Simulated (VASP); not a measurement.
The system is LiTi (LiTi in the Bh ordering).

```
Li Ti
1.0
     3.01882    0.00000    0.00000
    -1.50941    2.61438    0.00000
     0.00000    0.00000    4.92974
Li Ti
1 1
Cartesian
  0.0000 1.7429 1.2324
  1.5094 0.8715 3.6973
```

- Program: VASP 6.6.1
- Task: relaxation of cell and atoms
- Functional: PBEsol
- Potentials or basis: VASP PAW PBE potentials, release 64 (Li_sv, Ti_sv)
- Cutoff: 600 eV
- k mesh: 12 × 12 × 6
- Occupations: gaussian, width 0.1 eV
- Spin: no spin polarisation

At the start: pressure -7.6 GPa; volume 19.45 Å³/atom.

**Question.** How do energy, volume and symmetry change on relaxing?

**Answer.** Over 14 steps the energy falls by 186.1 meV/atom and the volume is 16.47 Å³/atom (-15.4 %); space group P-6m2 (No. 187, to 0.05 Å).

The path:
| step | energy change (eV) | largest force (eV/Å) | pressure (GPa) | volume (Å³) |
| --- | --- | --- | --- | --- |
| 1 | 0.0000 | 0.0000 | -7.62 | 38.91 |
| 2 | -0.2795 | 0.0000 | -3.66 | 33.88 |
| 3 | -0.2252 | 0.0000 | 10.65 | 28.08 |
| 4 | -0.3273 | 0.0000 | 4.51 | 31.20 |
| 5 | -0.3262 | 0.0000 | 1.52 | 31.77 |
| 6 | -0.3272 | 0.0000 | 1.80 | 31.58 |
| 7 | -0.3277 | 0.0000 | 2.15 | 31.39 |
| 8 | -0.3638 | 0.0000 | 1.61 | 31.95 |
| 9 | -0.3695 | 0.0000 | 1.20 | 32.25 |
| 10 | -0.3721 | 0.0000 | -0.03 | 32.95 |
| 11 | -0.3721 | 0.0000 | 0.00 | 32.93 |
| 12 | -0.3721 | 0.0000 | 0.02 | 32.91 |
| 13 | -0.3721 | 0.0000 | 0.02 | 32.92 |
| 14 | -0.3721 | 0.0000 | 0.02 | 32.93 |

Final structure:
```
Li Ti
1.0
     2.69283    0.00000    0.00000
    -1.34641    2.33206    0.00000
     0.00000    0.00000    5.24395
Li Ti
1 1
Direct
  0.33333 0.66667 0.25000
  0.66667 0.33333 0.75000
```

Caveat: the cutoff is under 1.25 times the usual one of these potentials, so pressure, stress and relaxed cells hold a basis-set (Pulay) error; the volume moved by over 15 % at a fixed basis, so the end points are rough; the PAW data sets were made with another functional, which shifts forces and pressure a little.

Run time: the PBEsol cell relaxation behind this (2 atoms in its input) took 29 min on one MPI rank of Intel Xeon Platinum 8259CL (Skylake/Cascade Lake). Command: `mpirun -np 1 vasp_std > vasp.out`. The host was shared with other jobs.
